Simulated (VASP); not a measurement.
All values below come from PBE GGA, VASP's PBE PAW potentials (set 64) (plane waves; VASP).

The input files of a VASP run:

INCAR:
```
SYSTEM = ZrN
PREC = Accurate
ENCUT = 520
EDIFF = 1E-7
NELM = 100
ALGO = Normal
LREAL = .FALSE.
LASPH = .TRUE.
ISMEAR = 1
SIGMA = 0.1
GGA = PE
LMAXMIX = 4
LWAVE = .FALSE.
LCHARG = .FALSE.
ISIF = 2
```

File POSCAR:
```
ZrN
2.3429120
  0.0000000000   0.9999999989   0.9999999989
  0.9999999989   0.0000000000   0.9999999989
  0.9999999989   0.9999999989   0.0000000000
Zr N
1 1
direct
  0.0000000000   0.0000000000   0.0000000000
  0.5000000000   0.5000000000   0.5000000000
```

### KPOINTS
```
Automatic mesh
0
G
  14 14 14
```

POTCAR, in this order: Zr_sv N (PBE.64 set). Program: vasp_std.

What VASP printed:

**OSZICAR**
```
       N       E                     dE             d eps       ncg     rms          rms(c)
DAV:   1     0.126697660750E+03    0.12670E+03   -0.95393E+03  2496   0.141E+03
DAV:   2    -0.170635041787E+02   -0.14376E+03   -0.13723E+03  2976   0.364E+02
DAV:   3    -0.235524961766E+02   -0.64890E+01   -0.63942E+01  3480   0.753E+01
DAV:   4    -0.238108934683E+02   -0.25840E+00   -0.25821E+00  3420   0.135E+01
DAV:   5    -0.238159686229E+02   -0.50752E-02   -0.50746E-02  3400   0.171E+00    0.194E+01
DAV:   6    -0.204425290491E+02    0.33734E+01   -0.18667E+01  3084   0.331E+01    0.807E+00
DAV:   7    -0.203352532817E+02    0.10728E+00   -0.13036E+00  3224   0.891E+00    0.544E+00
DAV:   8    -0.203144294731E+02    0.20824E-01   -0.25614E-01  2944   0.451E+00    0.972E-01
DAV:   9    -0.203078207763E+02    0.66087E-02   -0.64583E-02  3272   0.164E+00    0.457E-01
DAV:  10    -0.203073294382E+02    0.49134E-03   -0.48986E-03  2936   0.759E-01    0.200E-01
DAV:  11    -0.203073032061E+02    0.26232E-04   -0.42339E-04  2976   0.223E-01    0.324E-02
DAV:  12    -0.203072997759E+02    0.34302E-05   -0.85144E-06  3420   0.298E-02    0.776E-03
DAV:  13    -0.203072998065E+02   -0.30574E-07   -0.63825E-07  2992   0.739E-03
   1 F= -.20307300E+02 E0= -.20306921E+02  d E =-.113756E-02
```

### OUTCAR
```
------------------------ aborting loop because EDIFF is reached ----------------------------------------
  FORCE on cell =-STRESS in cart. coord.  units (eV):
  Direction    XX          YY          ZZ          XY          YZ          ZX
  --------------------------------------------------------------------------------------
  Total       -2.0391861     -2.0391861     -2.0391861      0.0000000     -0.0000000      0.0000000
  in kB     -127.0192450   -127.0192450   -127.0192450      0.0000000     -0.0000000      0.0000000
  external PRESSURE =    -127.0192450 kB  Pullay stress =       0.0000000 kB
  volume of cell :       25.72
      direct lattice vectors                 reciprocal lattice vectors
     0.000000000  2.342911997  2.342911997    -0.213409637  0.213409637  0.213409637
     2.342911997  0.000000000  2.342911997     0.213409637 -0.213409637  0.213409637
     2.342911997  2.342911997  0.000000000     0.213409637  0.213409637 -0.213409637
  FREE ENERGIE OF THE ION-ELECTRON SYSTEM (eV)
  ---------------------------------------------------
  free  energy   TOTEN  =       -20.3072998065 eV

  energy  without entropy=      -20.3061622422  energy(sigma->0) =      -20.30692062
```
(Selected blocks of OUTCAR.)

The compound is ZrN in the rock salt structure. This cell is one point of a volume scan, at 1.06 of the reference volume. The electron count is odd and the run is not spin-polarised, which forces a metal.
